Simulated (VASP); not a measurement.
Input:

```xyz
1
Lattice="-1.5957 1.5957 1.5957 1.5957 -1.5957 1.5957 1.5957 1.5957 -1.5957" Properties=species:S:1:pos:R:3 pbc="T T T"
Na     0.0000     0.0000     0.0000
```

Level of theory: PBE GGA, VASP's PBE PAW potentials (set 64) (plane waves; VASP 6.6.1). Run with 500 eV cut-off, 16×16×16 Γ-centred mesh, first-order Methfessel-Paxton smearing of 0.10 eV, potentials Na_pv.

### Question
The ions, cell shape and volume at an external pressure of 30.0 GPa are relaxed. Predict the relaxed structure.

### Answer

```xyz
1
Lattice="-1.5951 1.5951 1.5951 1.5951 -1.5951 1.5951 1.5951 1.5951 -1.5951" Properties=species:S:1:pos:R:3 pbc="T T T"
Na     0.0000     0.0000     0.0000
```
Space group Im-3m (229), at a tolerance of 0.03 Å.

### Question
How do energy and volume change from the first to the last step?

### Answer
The energy (σ→0) changes by +3.4 meV/atom and the volume by -0.1 %, in 3 ionic steps.

The compound is Na in the bcc structure. This run relaxes it under an external pressure of 30 GPa. Symmetry was kept, so distortions that lower it aren't found.
